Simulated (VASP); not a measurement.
# RePt3 (Fm-3m) in VASP: single point with PBEsol

Aim: the single point of RePt3 with PBEsol.

Program: VASP 6.6.1. These are calculated values, not measurements. Logs are shortened: lines on timing, memory, paths and dates and some standing lists are left out, and cuts for length are marked.

## Step 1: The cell of the first run

Symmetry: Fm-3m, No. 225, cubic system. Conventional cell: a = 6.248 Å, b = 6.248 Å, c = 6.248 Å, α = 90.00°, β = 90.00°, γ = 90.00°. Re (site symmetry m-3m) has 14 Pt at 2.71 to 3.12 Å within 3.6 Å. Pt (site symmetry m-3m) has 8 Pt at 2.71 Å and 6 Re at 3.12 Å within 3.6 Å. Pt (site symmetry -43m) has 4 Re at 2.71 Å and 10 Pt at 2.71 to 3.12 Å within 3.6 Å.

## Step 2: Single point, PBEsol

INCAR reads:

```
SYSTEM = RePt3
ALGO = Normal
EDIFF = 1E-6
ENCUT = 600
GGA = PS
GGA_COMPAT = .FALSE.
ISIF = 2
ISMEAR = 0
LASPH = .TRUE.
LCHARG = .FALSE.
LREAL = .FALSE.
LWAVE = .FALSE.
NBANDS = 26
NELM = 120
PREC = Accurate
SIGMA = 0.1
```

KPOINTS reads:

```
k-points
0
G
  6 6 6
  0 0 0
```

POSCAR reads:

```
RePt3
1.0
    0.0000000000      3.1238288782      3.1238288782
    3.1238288782      0.0000000000      3.1238288782
    3.1238288782      3.1238288782      0.0000000000
Re Pt
1 3
Direct
    0.0000000000      0.0000000000      0.0000000000
    0.5000000000      0.5000000000      0.5000000000
    0.2500000000      0.2500000000      0.2500000000
    0.7500000000      0.7500000000      0.7500000000
```

Potentials or basis: VASP PAW PBE potentials, release 64 (Re, Pt).

Started as:

```
cat potpaw_PBE.64/Re/POTCAR potpaw_PBE.64/Pt/POTCAR > POTCAR
mpirun -np 1 vasp_std > vasp.out
```

OUTCAR:

```text
SYSTEM = RePt3
   EDIFF = 1E-6
   ENCUT = 600
   GGA = PS
   ISIF = 2
   ISMEAR = 0
   LASPH = .TRUE.
   LREAL = .FALSE.
   NELM = 120
   PREC = Accurate

 ion  position               nearest neighbor table
   1  0.000  0.000  0.000-   3 2.71   4 2.71   4 2.71   4 2.71   4 2.71   3 2.71   3 2.71   3 2.71
                             2 3.12   2 3.12   2 3.12   2 3.12   2 3.12   2 3.12
   2  0.500  0.500  0.500-   3 2.71   4 2.71   3 2.71   3 2.71   3 2.71   4 2.71   4 2.71   4 2.71
                             1 3.12   1 3.12   1 3.12   1 3.12   1 3.12   1 3.12
   3  0.250  0.250  0.250-   1 2.71   2 2.71   1 2.71   1 2.71   1 2.71   2 2.71   2 2.71   2 2.71
                             4 3.12   4 3.12   4 3.12   4 3.12   4 3.12   4 3.12
   4  0.750  0.750  0.750-   1 2.71   2 2.71   2 2.71   2 2.71   2 2.71   1 2.71   1 2.71   1 2.71
                             3 3.12   3 3.12   3 3.12   3 3.12   3 3.12   3 3.12

  LATTYP: Found a face centered cubic cell.
 ALAT       =     6.2476577564

  Lattice vectors:

 A1 = (   0.0000000000,   3.1238288782,   3.1238288782)
 A2 = (   3.1238288782,   0.0000000000,   3.1238288782)
 A3 = (   3.1238288782,   3.1238288782,   0.0000000000)

Analysis of symmetry for initial positions (statically):
=====================================================================
 Subroutine PRICEL returns:
 Original cell was already a primitive cell.

 Routine SETGRP: Setting up the symmetry group for a
 face centered cubic supercell.

 Subroutine GETGRP returns: Found 48 space group operations
 (whereof 48 operations were pure point group operations)
 out of a pool of 48 trial point group operations.

The static configuration has the point symmetry O_h .

Analysis of symmetry for dynamics (positions and initial velocities):
=====================================================================
 Subroutine PRICEL returns:
 Original cell was already a primitive cell.

 Routine SETGRP: Setting up the symmetry group for a
 face centered cubic supercell.

 Subroutine GETGRP returns: Found 48 space group operations
 (whereof 48 operations were pure point group operations)
 out of a pool of 48 trial point group operations.

The dynamic configuration has the point symmetry O_h .

 Subroutine INISYM returns: Found 48 space group operations
 (whereof 48 operations are pure point group operations),
 and found     1 'primitive' translations

----------------------------------------------------------------------------------------

                                     Primitive cell

  volume of cell :      60.9666

  direct lattice vectors                    reciprocal lattice vectors
     0.000000000  3.123828878  3.123828878    -0.160059984  0.160059984  0.160059984
     3.123828878  0.000000000  3.123828878     0.160059984 -0.160059984  0.160059984
     3.123828878  3.123828878  0.000000000     0.160059984  0.160059984 -0.160059984

  length of vectors
     4.417761166  4.417761166  4.417761166     0.277232024  0.277232024  0.277232024

  position of ions in fractional coordinates (direct lattice)
     0.000000000  0.000000000  0.000000000
     0.500000000  0.500000000  0.500000000
     0.250000000  0.250000000  0.250000000
     0.750000000  0.750000000  0.750000000

  ion indices of the primitive-cell ions
   primitive index   ion index
                 1           1
                 2           2
                 3           3
                 4           4

----------------------------------------------------------------------------------------

 KPOINTS: k-points

Automatic generation of k-mesh.
 Grid dimensions read from file:
 generate k-points for:    6    6    6

 Generating k-lattice:

  Cartesian coordinates                     Fractional coordinates (reciprocal lattice)
    -0.026676664  0.026676664  0.026676664     0.166666667  0.000000000  0.000000000
     0.026676664 -0.026676664  0.026676664     0.000000000  0.166666667  0.000000000
     0.026676664  0.026676664 -0.026676664     0.000000000  0.000000000  0.166666667

  Length of vectors
     0.046205337  0.046205337  0.046205337

  Shift w.r.t. Gamma in fractional coordinates (k-lattice)
     0.000000000  0.000000000  0.000000000

 Subroutine IBZKPT returns following result:
 ===========================================

 Found     16 irreducible k-points:

 Following reciprocal coordinates:
            Coordinates               Weight
  0.000000  0.000000  0.000000      1.000000
  0.166667  0.000000  0.000000      8.000000
  0.333333  0.000000  0.000000      8.000000
  0.500000  0.000000  0.000000      4.000000
  0.166667  0.166667  0.000000      6.000000
  0.333333  0.166667  0.000000     24.000000
[... 8 lines left out ...]
 -0.333333  0.333333  0.166667     24.000000
 -0.333333  0.500000  0.166667     12.000000
   k-points           NKPTS =     16   k-points in BZ     NKDIM =     16   number of bands    NBANDS=     26
   number of dos      NEDOS =    301   number of ions     NIONS =      4
   total plane-waves  NPLWV =  46656
   dimension x,y,z NGX =    36 NGY =   36 NGZ =   36
   dimension x,y,z NGXF=    72 NGYF=   72 NGZF=   72
   ions per type =               1   3
   NGX,Y,Z   is equivalent  to a cutoff of  13.55, 13.55, 13.55 a.u.
   NGXF,Y,Z  is equivalent  to a cutoff of  27.09, 27.09, 27.09 a.u.
 SYSTEM =  RePt3
   PREC   = accura    normal or accurate (medium, high low for compatibility)
   ISTART =      0    job   : 0-new  1-cont  2-samecut
   ICHARG =      2    charge: 1-file 2-atom 10-const
   ISPIN  =      1    spin polarized calculation?
   LNONCOLLINEAR =      F non collinear calculations
   LSORBIT =      F    spin-orbit coupling
   LASPH  =      T    aspherical Exc in radial PAW
   ENCUT  =  600.0 eV  44.10 Ry    6.64 a.u.   8.82  8.82  8.82*2*pi/ulx,y,z
   NELM   =    120;   NELMIN=  2; NELMDL= -5     # of ELM steps
   EDIFF  = 0.1E-05   stopping-criterion for ELM
   LREAL  =      F    real-space projection
   EDIFFG = 0.1E-04   stopping-criterion for IOM
   NSW    =      0    number of steps for IOM
   IBRION =     -1    ionic relax: 0-MD 1-quasi-New 2-CG
   NFREE  =      0    steps in history (QN), initial steepest desc. (CG)
   ISIF   =      2    stress and relaxation
   ISYM   =      2    0-nonsym 1-usesym 2-fastsym
   POTIM  = 0.5000    time-step for ionic-motion
   TEBEG  =    0.0;   TEEND  =   0.0 temperature during run
   PSTRESS=    0.0 pullay stress
   NELECT =      37.0000    total number of electrons
   NUPDOWN=      -1.0000    fix difference up-down
   EMIN   =  10.00;   EMAX   =-10.00  energy-range for DOS
   EFERMI =   0.00;   METHOD = LEGACY
   ISMEAR =     0;   SIGMA  =   0.10  broadening in eV -4-tet -1-fermi 0-gaus
   EFERMI_NEDOS =   21; number of points for ismear=-14 and -15
   IALGO  =     38    algorithm
   IMIX   =      4    mixing-type and parameters
     AMIX     =   0.40;   BMIX     =  1.00
     AMIX_MAG =   1.60;   BMIX_MAG =  1.00
  volume/ion in A,a.u.               =      15.24       102.86
  Fermi-wavevector in a.u.,A,eV,Ry     =   1.386048  2.619250 26.138536  1.921128
  Thomas-Fermi vector in A             =   2.510400
   LORBIT       =      0    0 simple, 1 ext, 2 COOP (PROOUT), +10 PAW based schemes
   GGA     = PS    functional components
   LHFCALC =     F    Hartree Fock is set to
   AEXX    =    0.0000 exact exchange contribution
   IVDW    =     0    specifies the selected vdW correction
   LEPSILON=     F    determine dielectric tensor
   LRPA    =     F    only Hartree local field effects (RPA)
 non-spin polarized calculation
 Gauss-broadening in eV      SIGMA  =   0.10
  energy-cutoff  :      600.00
  volume of cell :       60.97
 maximum number of plane-waves:      2085
   NGX = 17   NGY = 17   NGZ = 17

 number of electron      37.0000001 magnetization

 Free energy of the ion-electron system (eV)
  ---------------------------------------------------
  ext. energy  EPLUGINS =         0.00000000
  ---------------------------------------------------
  free energy    TOTEN  =       -33.25559116 eV

  energy without entropy =      -33.23392457  energy(sigma->0) =      -33.24475786

 E-fermi :  10.2747     XC(G=0): -13.5849

 val. band max:       10.2606834923   @ k =   0.5000   0.3333   0.1667
 cond. band min:      10.2902937373   @ k =   0.3333   0.0000   0.0000
 fundamental gap:      0.0296102450
 Fermi energy:        10.2747032768

 k-point     1 :       0.0000    0.0000    0.0000
  band No.  band energies     occupation
      1      -0.0460      2.00000
      2       3.4862      2.00000
      3       3.4862      2.00000
      4       5.3995      2.00000
      5       5.3995      2.00000
      6       5.3995      2.00000
[... 18 lines left out ...]
     25      17.6863      0.00000
     26      17.6863      0.00000

 k-point     2 :       0.1667    0.0000    0.0000
  band No.  band energies     occupation
      1       0.3982      2.00000
      2       3.7512      2.00000
      3       3.7512      2.00000
      4       4.6707      2.00000
      5       5.1777      2.00000
      6       5.1777      2.00000
[... 18 lines left out ...]
     25      17.9841      0.00000
     26      18.0247      0.00000

 k-point     3 :       0.3333    0.0000    0.0000
  band No.  band energies     occupation
      1       1.6017      2.00000
      2       4.4008      2.00000
      3       4.4616      2.00000
      4       4.4616      2.00000
      5       4.8700      2.00000
      6       5.1164      2.00000
[... 18 lines left out ...]
     25      18.2555      0.00000
     26      18.4017      0.00000

 k-point     4 :       0.5000    0.0000    0.0000
  band No.  band energies     occupation
      1       3.1548      2.00000
      2       3.3219      2.00000
      3       5.0333      2.00000
      4       5.2057      2.00000
      5       5.2057      2.00000
      6       5.2649      2.00000
[... 18 lines left out ...]
     25      18.2193      0.00000
     26      18.2223      0.00000
[... 264 lines left out ...]
      1       2.4411      2.00000
      2       3.7323      2.00000
      3       3.7589      2.00000
      4       4.4047      2.00000
      5       5.1121      2.00000
      6       5.1355      2.00000
[... 18 lines left out ...]
     25      18.4341      0.00000
     26      18.4670      0.00000

 k-point    15 :      -0.3333    0.3333    0.1667
  band No.  band energies     occupation
      1       3.2462      2.00000
      2       3.3364      2.00000
      3       4.0015      2.00000
      4       4.0601      2.00000
      5       5.2924      2.00000
      6       5.5515      2.00000
[... 18 lines left out ...]
     25      18.7320      0.00000
     26      19.4467      0.00000

 k-point    16 :      -0.3333    0.5000    0.1667
  band No.  band energies     occupation
      1       3.2768      2.00000
      2       3.2873      2.00000
      3       3.8494      2.00000
      4       3.8954      2.00000
      5       5.1980      2.00000
      6       5.2179      2.00000
[... 18 lines left out ...]
     25      18.7939      0.00000
     26      18.9968      0.00000

------------------------ aborting loop because EDIFF is reached ----------------------------------------

  FORCE on cell =-STRESS in cart. coord.  units (eV):
  Direction    XX          YY          ZZ          XY          YZ          ZX
  --------------------------------------------------------------------------------------
  -------------------------------------------------------------------------------------
  Total       -1.2822514     -1.2822514     -1.2822514      0.0000000      0.0000000     -0.0000000
  in kB      -33.6970630    -33.6970630    -33.6970630      0.0000000      0.0000000     -0.0000000
  external PRESSURE =     -33.6970630 kB  Pullay stress =       0.0000000 kB

 VOLUME and BASIS-vectors are now :
 -----------------------------------------------------------------------------
  energy-cutoff  :      600.00
  volume of cell :       60.97
      direct lattice vectors                 reciprocal lattice vectors
     0.000000000  3.123828878  3.123828878    -0.160059984  0.160059984  0.160059984
     3.123828878  0.000000000  3.123828878     0.160059984 -0.160059984  0.160059984
     3.123828878  3.123828878  0.000000000     0.160059984  0.160059984 -0.160059984

 POSITION                                       TOTAL-FORCE (eV/Angst)
 -----------------------------------------------------------------------------------
      0.00000      0.00000      0.00000         0.000000     -0.000000      0.000000
      3.12383      3.12383      3.12383         0.000000     -0.000000      0.000000
      1.56191      1.56191      1.56191        -0.000000     -0.000000      0.000000
      4.68574      4.68574      4.68574        -0.000000      0.000000     -0.000000
 -----------------------------------------------------------------------------------
    total drift:                                0.000000      0.000000      0.000000

  FREE ENERGIE OF THE ION-ELECTRON SYSTEM (eV)
  ---------------------------------------------------
  free  energy   TOTEN  =       -33.2555911577 eV

  energy  without entropy=      -33.2339245692  energy(sigma->0) =      -33.24475786
```

Run time: 47 s. Hardware: 1 thread of Intel Xeon 8481C, shared host; peak memory 0.21 GiB.

Results:

```
Free energy            : -33.2556 eV
Pressure               : -3.4 GPa
Band gap on the k mesh : zero (an odd number of electrons rules out a gap without spin polarisation)
```

Caveat: the cell stands under tension; the PAW data sets were made with another functional, which shifts forces and pressure a little; spin-orbit coupling is left out, which moves the levels of the heavy elements.

The gap in the log of VASP goes by the Fermi energy; the results here count the filled bands.